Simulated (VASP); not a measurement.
All values below come from PW91 GGA, VASP's PBE PAW potentials (set 64) (plane waves; VASP 6.6.1).

VASP ran on this input.

### INCAR
```
! general
SYSTEM   =  Sn
PREC     =  Accurate
ENCUT    =  520
LREAL    =  .False.
LASPH    =  .True.   ! aspherical one-centre terms

! electronic loop
EDIFF    =  1E-7
NELM     =  100   ! most electronic steps
ALGO     =  Normal
LMAXMIX  =  4   ! l cut-off of mixed one-centre charges

! smearing
ISMEAR   =  -5   ! tetrahedra, Bloechl

! functional
GGA      =  91

! ions
ISIF     =  2   ! forces and stress, cell fixed

! output
LWAVE    =  .False.
LCHARG   =  .True.
LORBIT   =  11
NEDOS    =  601   ! DOS grid
```

File KPOINTS:
```
Automatic mesh
0
Gamma
11 11 11
```

### POSCAR
```
Sn
1
    0.0000000000     3.3243260252     3.3243260252
    3.3243260252     0.0000000000     3.3243260252
    3.3243260252     3.3243260252     0.0000000000
Sn
2
Direct
  0.0000000000   0.0000000000   0.0000000000
  0.2500000000   0.2500000000   0.2500000000
```

POTCAR, in this order: Sn_d (PBE.64 set). Program: vasp_std.

Output of the run:

OSZICAR:
```
       N       E                     dE             d eps       ncg     rms          rms(c)
DAV:   1     0.205393744184E+03    0.20539E+03   -0.15041E+04  2018   0.217E+03
DAV:   2     0.118774642965E+02   -0.19352E+03   -0.19164E+03  2026   0.433E+02
DAV:   3    -0.716824516006E+01   -0.19046E+02   -0.18946E+02  2286   0.145E+02
DAV:   4    -0.779534315481E+01   -0.62710E+00   -0.62631E+00  2272   0.287E+01
DAV:   5    -0.782002406591E+01   -0.24681E-01   -0.24678E-01  2694   0.529E+00    0.300E+00
DAV:   6    -0.777652948184E+01    0.43495E-01   -0.40580E-02  2528   0.307E+00    0.171E+00
DAV:   7    -0.775649584454E+01    0.20034E-01   -0.49694E-02  2392   0.287E+00    0.184E-01
DAV:   8    -0.775781143443E+01   -0.13156E-02   -0.66582E-03  2112   0.109E+00    0.626E-02
DAV:   9    -0.775818875178E+01   -0.37732E-03   -0.54761E-04  2546   0.158E-01    0.166E-02
DAV:  10    -0.775820793753E+01   -0.19186E-04   -0.57156E-05  2294   0.716E-02    0.613E-03
DAV:  11    -0.775821130090E+01   -0.33634E-05   -0.45186E-06  2164   0.173E-02    0.104E-03
DAV:  12    -0.775821082253E+01    0.47838E-06   -0.58326E-07  1782   0.543E-03    0.528E-04
DAV:  13    -0.775821071217E+01    0.11036E-06   -0.47415E-08  1550   0.201E-03    0.130E-04
DAV:  14    -0.775821074798E+01   -0.35809E-07   -0.66138E-09  1024   0.110E-03
   1 F= -.77582107E+01 E0= -.77582107E+01  d E =0.000000E+00
```

OUTCAR:
```
------------------------ aborting loop because EDIFF is reached ----------------------------------------
  FORCE on cell =-STRESS in cart. coord.  units (eV):
  Direction    XX          YY          ZZ          XY          YZ          ZX
  --------------------------------------------------------------------------------------
  Total       -0.0355788     -0.0355788     -0.0355788      0.0000000     -0.0000000     -0.0000000
  in kB       -0.7758208     -0.7758208     -0.7758208      0.0000000     -0.0000000     -0.0000000
  external PRESSURE =      -0.7758208 kB  Pullay stress =       0.0000000 kB
  volume of cell :       73.48
      direct lattice vectors                 reciprocal lattice vectors
     0.000000000  3.324326025  3.324326025    -0.150406427  0.150406427  0.150406427
     3.324326025  0.000000000  3.324326025     0.150406427 -0.150406427  0.150406427
     3.324326025  3.324326025  0.000000000     0.150406427  0.150406427 -0.150406427
 POSITION                                       TOTAL-FORCE (eV/Angst)
 -----------------------------------------------------------------------------------
      0.00000      0.00000      0.00000        -0.000000     -0.000000     -0.000000
      1.66216      1.66216      1.66216         0.000000      0.000000      0.000000
 -----------------------------------------------------------------------------------
    total drift:                                0.000000      0.000000     -0.000000
  FREE ENERGIE OF THE ION-ELECTRON SYSTEM (eV)
  ---------------------------------------------------
  free  energy   TOTEN  =        -7.7582107480 eV

  energy  without entropy=       -7.7582107480  energy(sigma->0) =       -7.75821075

 total charge

# of ion       s       p       d       tot
------------------------------------------
    1        1.175   1.149   9.963  12.286
    2        1.175   1.149   9.963  12.286
--------------------------------------------------
tot          2.350   2.297  19.925  24.573
```
(Selected blocks of OUTCAR.)

For a metal the tetrahedron method with Blöchl corrections gives inexact stress and forces.

The compound is Sn in the diamond structure, grey tin, stable below 13 °C. It was relaxed first, which changed the volume by +8 %.
